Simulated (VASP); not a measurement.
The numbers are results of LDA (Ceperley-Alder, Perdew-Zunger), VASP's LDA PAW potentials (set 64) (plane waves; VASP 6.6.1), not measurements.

The input files of a VASP run:

File POSCAR:
```
K2S
1
    0.0000000000     7.2045627174     7.2045627174
    7.2045627174     0.0000000000     7.2045627174
    7.2045627174     7.2045627174     0.0000000000
K S
16 8
Direct
  0.1250000000   0.1250000000   0.1250000000
  0.1250000000   0.1250000000   0.6250000000
  0.1250000000   0.6250000000   0.1250000000
  0.1250000000   0.6250000000   0.6250000000
  0.6250000000   0.1250000000   0.1250000000
  0.6250000000   0.1250000000   0.6250000000
  0.6250000000   0.6250000000   0.1250000000
  0.6250000000   0.6250000000   0.6250000000
  0.3750000000   0.3750000000   0.3750000000
  0.3750000000   0.3750000000   0.8750000000
  0.3750000000   0.8750000000   0.3750000000
  0.3750000000   0.8750000000   0.8750000000
  0.8750000000   0.3750000000   0.3750000000
  0.8750000000   0.3750000000   0.8750000000
  0.8750000000   0.8750000000   0.3750000000
  0.8750000000   0.8750000000   0.8750000000
  0.0000000000   0.0000000000   0.0000000000
  0.0000000000   0.0000000000   0.5000000000
  0.0000000000   0.5000000000   0.0000000000
  0.0000000000   0.5000000000   0.5000000000
  0.5000000000   0.0000000000   0.0000000000
  0.5000000000   0.0000000000   0.5000000000
  0.5000000000   0.5000000000   0.0000000000
  0.5000000000   0.5000000000   0.5000000000
```

**KPOINTS**
```
Automatic mesh
0
Gamma
2 2 2
0 0 0
```

**QPOINTS**
```
k-points along high-symmetry lines
13
Line-mode
Cartesian
  0.000000   0.000000   0.000000 ! GAMMA
  0.000000   0.138801  -0.000000 ! X

  0.000000   0.138801  -0.000000 ! X
  0.034700   0.138801   0.034700 ! U

  0.104101   0.104101  -0.000000 ! K
  0.000000   0.000000   0.000000 ! GAMMA

  0.000000   0.000000   0.000000 ! GAMMA
  0.069400   0.069400   0.069400 ! L

  0.069400   0.069400   0.069400 ! L
  0.069400   0.138801  -0.000000 ! W

  0.069400   0.138801  -0.000000 ! W
  0.000000   0.138801  -0.000000 ! X
```

### INCAR
```
SYSTEM  =  K2S
PREC  =  Accurate; ENCUT  =  400; LREAL  =  .False.
LASPH  =  .True.
EDIFF  =  1E-7; NELM  =  100; ALGO  =  Normal
ISMEAR  =  0; SIGMA  =  0.05
IBRION  =  6; NSW  =  1; ISIF  =  2
POTIM  =  0.015; NFREE  =  2
LWAVE  =  .False.; LCHARG  =  .False.
LPHON_DISPERSION  =  .True.
```

POTCAR, in this order: K_sv S (LDA.64 set). Program: vasp_std.

The run wrote:

**OUTCAR**
```
 ion  position               nearest neighbor table
   1  0.125  0.125  0.125-  17 3.12  18 3.12  19 3.12  21 3.12  14 3.60  15 3.60  10 3.60  11 3.60
                            12 3.60  13 3.60
   2  0.125  0.125  0.625-  17 3.12  18 3.12  20 3.12  22 3.12  14 3.60  16 3.60   9 3.60  11 3.60
                            12 3.60  13 3.60
   3  0.125  0.625  0.125-  17 3.12  19 3.12  20 3.12  23 3.12  15 3.60  16 3.60   9 3.60  10 3.60
                            12 3.60  13 3.60
   4  0.125  0.625  0.625-  18 3.12  19 3.12  20 3.12  24 3.12  15 3.60  16 3.60   9 3.60  10 3.60
                            11 3.60  14 3.60
   5  0.625  0.125  0.125-  17 3.12  21 3.12  22 3.12  23 3.12  15 3.60  16 3.60   9 3.60  10 3.60
                            11 3.60  14 3.60
   6  0.625  0.125  0.625-  18 3.12  21 3.12  22 3.12  24 3.12  15 3.60  16 3.60   9 3.60  10 3.60
                            12 3.60  13 3.60
   7  0.625  0.625  0.125-  19 3.12  21 3.12  23 3.12  24 3.12  14 3.60  16 3.60   9 3.60  11 3.60
                            12 3.60  13 3.60
   8  0.625  0.625  0.625-  20 3.12  22 3.12  23 3.12  24 3.12  14 3.60  15 3.60  10 3.60  11 3.60
                            12 3.60  13 3.60
   9  0.375  0.375  0.375-  20 3.12  22 3.12  23 3.12  24 3.12   6 3.60   7 3.60   2 3.60   3 3.60
                             4 3.60   5 3.60
  10  0.375  0.375  0.875-  19 3.12  21 3.12  23 3.12  24 3.12   6 3.60   8 3.60   1 3.60   3 3.60
                             4 3.60   5 3.60
  11  0.375  0.875  0.375-  18 3.12  21 3.12  22 3.12  24 3.12   7 3.60   8 3.60   1 3.60   2 3.60
                             4 3.60   5 3.60
  12  0.375  0.875  0.875-  17 3.12  21 3.12  22 3.12  23 3.12   7 3.60   8 3.60   1 3.60   2 3.60
                             3 3.60   6 3.60
  13  0.875  0.375  0.375-  18 3.12  19 3.12  20 3.12  24 3.12   7 3.60   8 3.60   1 3.60   2 3.60
                             3 3.60   6 3.60
  14  0.875  0.375  0.875-  17 3.12  19 3.12  20 3.12  23 3.12   7 3.60   8 3.60   1 3.60   2 3.60
                             4 3.60   5 3.60
  15  0.875  0.875  0.375-  17 3.12  18 3.12  20 3.12  22 3.12   6 3.60   8 3.60   1 3.60   3 3.60
                             4 3.60   5 3.60
  16  0.875  0.875  0.875-  17 3.12  18 3.12  19 3.12  21 3.12   6 3.60   7 3.60   2 3.60   3 3.60
                             4 3.60   5 3.60
  17  0.000  0.000  0.000-   1 3.12   2 3.12   3 3.12   5 3.12  12 3.12  14 3.12  15 3.12  16 3.12
  LATTYP: Found a face centered cubic cell.
 ALAT       =    14.4091254348
 Subroutine PRICEL returns following result:
  LATTYP: Found a face centered cubic cell.
 ALAT       =     7.2045627174
 Subroutine GETGRP returns: Found 48 space group operations
The static configuration has the point symmetry O_h .
The dynamic configuration has the point symmetry O_h .
 Subroutine INISYM returns: Found 48 space group operations
 Subroutine IBZKPT returns following result:
 Found      3 irreducible k-points:

 Following reciprocal coordinates:
            Coordinates               Weight
  0.000000  0.000000  0.000000      1.000000
  0.500000  0.000000  0.000000      4.000000
  0.500000  0.500000  0.000000      3.000000
 Subroutine IBZKPT_HF returns following result:
   k-points           NKPTS =      3   k-points in BZ     NKDIM =      3   number of bands    NBANDS=    115
   number of dos      NEDOS =    301   number of ions     NIONS =     24
   total plane-waves  NPLWV = 343000
   dimension x,y,z NGX =    70 NGY =   70 NGZ =   70
   dimension x,y,z NGXF=   140 NGYF=  140 NGZF=  140
   ions per type =              16   8
   PREC   = accura    normal or accurate (medium, high low for compatibility)
   ISTART =      0    job   : 0-new  1-cont  2-samecut
   ICHARG =      2    charge: 1-file 2-atom 10-const
   ISPIN  =      1    spin polarized calculation?
   LNONCOLLINEAR =      F non collinear calculations
   LSORBIT =      F    spin-orbit coupling
   INIWAV =      1    electr: 0-lowe 1-rand  2-diag
   ENCUT  =  400.0 eV  29.40 Ry    5.42 a.u.  16.62 16.62 16.62*2*pi/ulx,y,z
   NELM   =    100;   NELMIN=  2; NELMDL= -5     # of ELM steps
   EDIFF  = 0.1E-06   stopping-criterion for ELM
   LREAL  =      F    real-space projection
   NLSPLINE    = F    spline interpolate recip. space projectors
   LMAXMIX     =    2 max onsite mixed and CHGCAR
   VOSKOWN=      0    Vosko Wilk Nusair interpolation
   EDIFFG = 0.1E-05   stopping-criterion for IOM
   NSW    =    325    number of steps for IOM
   NBLOCK =      1;   KBLOCK =    325    inner block; outer block
...
```

### OSZICAR
```
       N       E                     dE             d eps       ncg     rms          rms(c)
DAV:   1     0.142116314488E+04    0.14212E+04   -0.76150E+04   690   0.122E+03
DAV:   2     0.337953358413E+02   -0.13874E+04   -0.13521E+04   891   0.402E+02
DAV:   3    -0.882718167774E+02   -0.12207E+03   -0.12164E+03   900   0.914E+01
DAV:   4    -0.940097144341E+02   -0.57379E+01   -0.57250E+01  1116   0.228E+01
DAV:   5    -0.943799748210E+02   -0.37026E+00   -0.37017E+00  1028   0.354E+00    0.171E+01
DAV:   6    -0.840108094538E+02    0.10369E+02   -0.24385E+01   803   0.102E+01    0.140E+01
DAV:   7    -0.833660184676E+02    0.64479E+00   -0.80668E+00   932   0.460E+00    0.133E+01
DAV:   8    -0.832975034083E+02    0.68515E-01   -0.12608E+00   806   0.211E+00    0.541E+00
DAV:   9    -0.832451669923E+02    0.52336E-01   -0.28232E-01   828   0.915E-01    0.182E+00
DAV:  10    -0.832465633171E+02   -0.13963E-02   -0.50973E-02  1001   0.480E-01    0.652E-01
DAV:  11    -0.832569041420E+02   -0.10341E-01   -0.35364E-02   852   0.333E-01    0.658E-01
DAV:  12    -0.832527743271E+02    0.41298E-02   -0.22673E-02   769   0.257E-01    0.915E-02
DAV:  13    -0.832529478595E+02   -0.17353E-03   -0.96712E-04  1020   0.716E-02    0.583E-02
DAV:  14    -0.832529590937E+02   -0.11234E-04   -0.21066E-04   873   0.216E-02    0.475E-02
DAV:  15    -0.832529652640E+02   -0.61703E-05   -0.32102E-05   980   0.953E-03    0.177E-02
DAV:  16    -0.832529613150E+02    0.39491E-05   -0.13537E-05   796   0.732E-03    0.466E-03
DAV:  17    -0.832529611231E+02    0.19189E-06   -0.35342E-06   820   0.315E-03    0.560E-03
DAV:  18    -0.832529611347E+02   -0.11602E-07   -0.29150E-07   564   0.127E-03
   1 F= -.83252961E+02 E0= -.83252961E+02  d E =-.897522E-17
 Found     2 degrees of freedom:
       N       E                     dE             d eps       ncg     rms          rms(c)
DAV:   1    -0.832517115652E+02    0.12496E-02   -0.57033E-01  1278   0.193E+00    0.116E-01
DAV:   2    -0.832526739544E+02   -0.96239E-03   -0.10658E-02  1318   0.283E-01    0.573E-02
DAV:   3    -0.832527156791E+02   -0.41725E-04   -0.63059E-04  1868   0.425E-02    0.402E-02
DAV:   4    -0.832527119030E+02    0.37761E-05   -0.11769E-05  1476   0.122E-02    0.222E-02
DAV:   5    -0.832527110093E+02    0.89376E-06   -0.86768E-06  1356   0.103E-02    0.550E-03
DAV:   6    -0.832527111937E+02   -0.18437E-06   -0.32414E-06  1788   0.476E-03    0.329E-03
DAV:   7    -0.832527111449E+02    0.48736E-07   -0.15329E-07   948   0.150E-03
   2 F= -.83252711E+02 E0= -.83252711E+02  d E =-.664731E-17
       N       E                     dE             d eps       ncg     rms          rms(c)
DAV:   1    -0.832493153737E+02    0.33958E-02   -0.18545E+00  1242   0.307E+00    0.211E-01
DAV:   2    -0.832525794545E+02   -0.32641E-02   -0.35889E-02  1286   0.512E-01    0.104E-01
DAV:   3    -0.832527228263E+02   -0.14337E-03   -0.20296E-03  1868   0.782E-02    0.739E-02
DAV:   4    -0.832527122720E+02    0.10554E-04   -0.41662E-05  1468   0.249E-02    0.385E-02
DAV:   5    -0.832527109010E+02    0.13711E-05   -0.24825E-05  1308   0.181E-02    0.106E-02
DAV:   6    -0.832527112980E+02   -0.39699E-06   -0.10581E-05  1796   0.973E-03    0.531E-03
DAV:   7    -0.832527112056E+02    0.92352E-07   -0.60151E-07  1332   0.266E-03
   3 F= -.83252711E+02 E0= -.83252711E+02  d E =-.844240E-17
       N       E                     dE             d eps       ncg     rms          rms(c)
DAV:   1    -0.832507402842E+02    0.19710E-02   -0.82296E-01   996   0.205E+00    0.302E-01
DAV:   2    -0.832526652283E+02   -0.19249E-02   -0.21430E-02  1018   0.401E-01    0.128E-01
DAV:   3    -0.832526502910E+02    0.14937E-04   -0.83685E-04  1432   0.720E-02    0.817E-02
DAV:   4    -0.832525996126E+02    0.50678E-04   -0.13514E-04  1248   0.375E-02    0.463E-02
DAV:   5    -0.832525947833E+02    0.48293E-05   -0.44851E-05  1152   0.217E-02    0.112E-02
DAV:   6    -0.832525938201E+02    0.96322E-06   -0.67646E-06  1432   0.816E-03    0.451E-03
DAV:   7    -0.832525935811E+02    0.23893E-06   -0.76865E-07  1128   0.287E-03    0.220E-03
DAV:   8    -0.832525935171E+02    0.64007E-07   -0.40283E-07   816   0.240E-03
   4 F= -.83252594E+02 E0= -.83252594E+02  d E =-.119608E-16
       N       E                     dE             d eps       ncg     rms          rms(c)
DAV:   1    -0.832505891477E+02    0.20044E-02   -0.96467E-01   926   0.114E+00    0.537E-01
DAV:   2    -0.832529586693E+02   -0.23695E-02   -0.29802E-02  1037   0.306E-01    0.234E-01
DAV:   3    -0.832527684215E+02    0.19025E-03   -0.12466E-03  1488   0.905E-02    0.131E-01
DAV:   4    -0.832526165786E+02    0.15184E-03   -0.32552E-04  1360   0.596E-02    0.823E-02
DAV:   5    -0.832525948131E+02    0.21765E-04   -0.13038E-04  1344   0.395E-02    0.224E-02
DAV:   6    -0.832525933581E+02    0.14550E-05   -0.18940E-05  1208   0.154E-02    0.773E-03
DAV:   7    -0.832525935029E+02   -0.14476E-06   -0.24425E-06  1144   0.476E-03    0.411E-03
DAV:   8    -0.832525934947E+02    0.81909E-08   -0.85043E-07   864   0.359E-03
   5 F= -.83252593E+02 E0= -.83252593E+02  d E =-.728473E-17
```

### OUTCAR
```
------------------------ aborting loop because EDIFF is reached ----------------------------------------
  FORCE on cell =-STRESS in cart. coord.  units (eV):
  Direction    XX          YY          ZZ          XY          YZ          ZX
  --------------------------------------------------------------------------------------
  Total       -0.2247720     -0.2234785     -0.2234785      0.0000000      0.0000000     -0.0000000
  in kB       -0.4815041     -0.4787331     -0.4787331      0.0000000      0.0000000     -0.0000000
  external PRESSURE =      -0.4796568 kB  Pullay stress =       0.0000000 kB
  volume of cell :      747.92
      direct lattice vectors                 reciprocal lattice vectors
     0.000000000  7.204562717  7.204562717    -0.069400465  0.069400465  0.069400465
     7.204562717  0.000000000  7.204562717     0.069400465 -0.069400465  0.069400465
     7.204562717  7.204562717  0.000000000     0.069400465  0.069400465 -0.069400465
 POSITION                                       TOTAL-FORCE (eV/Angst)
 -----------------------------------------------------------------------------------
      1.80114      1.80114      1.80114        -0.005633     -0.003013     -0.003013
      5.40342      5.40342      1.80114        -0.005789     -0.003227      0.003227
      5.40342      1.80114      5.40342        -0.005789      0.003227     -0.003227
      9.00570      5.40342      5.40342         0.000572      0.000475      0.000475
      1.80114      5.40342      5.40342        -0.005633      0.003013      0.003013
      5.40342      9.00570      5.40342         0.000564      0.000473     -0.000473
      5.40342      5.40342      9.00570         0.000564     -0.000473      0.000473
      9.00570      9.00570      9.00570         0.000572     -0.000475     -0.000475
      5.40342      5.40342      5.40342         0.000564     -0.000473     -0.000473
      9.00570      9.00570      5.40342         0.000572     -0.000475      0.000475
      9.00570      5.40342      9.00570         0.000572      0.000475     -0.000475
     12.60798      9.00570      9.00570        -0.005789      0.003227      0.003227
      5.40342      9.00570      9.00570         0.000564      0.000473      0.000473
      9.00570     12.60798      9.00570        -0.005633      0.003013     -0.003013
      9.00570      9.00570     12.60798        -0.005633     -0.003013      0.003013
     12.60798     12.60798     12.60798        -0.005789     -0.003227     -0.003227
     -0.01500      0.00000      0.00000         0.048835     -0.000000     -0.000000
      3.60228      3.60228      0.00000        -0.003286     -0.004452     -0.000000
      3.60228      0.00000      3.60228        -0.003286     -0.000000     -0.004452
      7.20456      3.60228      3.60228         0.002931     -0.000000     -0.000000
      0.00000      3.60228      3.60228         0.002931     -0.000000     -0.000000
      3.60228      7.20456      3.60228        -0.003286     -0.000000      0.004452
      3.60228      3.60228      7.20456        -0.003286      0.004452     -0.000000
      7.20456      7.20456      7.20456        -0.000410     -0.000000     -0.000000
 -----------------------------------------------------------------------------------
    total drift:                               -0.000658     -0.000001     -0.000001
  FREE ENERGIE OF THE ION-ELECTRON SYSTEM (eV)
  ---------------------------------------------------
  free  energy   TOTEN  =       -83.2525934947 eV

  energy  without entropy=      -83.2525934947  energy(sigma->0) =      -83.25259349
```
(Selected blocks of OUTCAR.)

The cell is a supercell, built from K2S (antifluorite).
